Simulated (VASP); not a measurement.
Wanted: the native input for a VASP 6.6.1 run.

```
Task                   : single point
Functional             : PBE
Potentials or basis    : VASP PAW PBE potentials, release 64 (Rb_sv, O)
Cutoff                 : 520 eV
k mesh                 : 6 × 4 × 1
Occupations            : gaussian, width 0.1 eV
Spin                   : no spin polarisation
Dipole correction      : yes
Further INCAR settings : ALGO = Normal; EDIFF = 1e-06; NBANDS = 22
```

The structure of RbO3 lies in POSCAR:

```
RbO3
1.0
    3.7152356900      0.0000000000      0.0000000000
    0.0000000000      4.7344163600      0.0000000000
    0.0000000000      0.0000000000     17.0000000000
Rb O
1 3
Direct
    0.0000000000      0.0000000000      0.5000000000
    0.0000000000      0.5000000000      0.5000000000
    0.5000000000      0.0000000000      0.4143190400
    0.5000000000      0.0000000000      0.5856809600
```

The cell was built by a generator and needn't be a form met in nature.

The cell isn't the ideal one: species swapped into a sheet of the PrO3 type.

The input as run:

INCAR

```
SYSTEM = RbO3
ALGO = Normal
DIPOL = 0.5 0.5 0.500
EDIFF = 1E-6
ENCUT = 520
GGA = PE
IDIPOL = 3
ISIF = 2
ISMEAR = 0
LASPH = .TRUE.
LCHARG = .TRUE.
LDIPOL = .TRUE.
LELF = .TRUE.
LREAL = .FALSE.
LVACPOTAV = .TRUE.
LVHAR = .TRUE.
LWAVE = .FALSE.
NBANDS = 22
NELM = 100
PREC = Accurate
SIGMA = 0.1
```

KPOINTS

```
k-points
0
G
  6 4 1
  0 0 0
```

Potentials or basis: VASP PAW PBE potentials, release 64 (Rb_sv, O).

The run is started by

```bash
$ cat potpaw_PBE.64/Rb_sv/POTCAR potpaw_PBE.64/O/POTCAR > POTCAR
$ mpirun -np 1 vasp_std > vasp.out
```

It gave:

```
Largest force                   : 0.213 eV/Å
Band gap on the k mesh          : none (metal or under the smearing width)
Work function of the upper face : 8.29 eV
Work function of the lower face : 8.29 eV
```

Caveat: an odd number of electrons without spin polarisation forces a metal; a magnetic or distorted state may lie lower.

Run time: 4 min on 1 thread of Intel(R) Xeon(R) Platinum 8488C (Sapphire Rapids), on a shared host, peak memory 0.36 GiB.
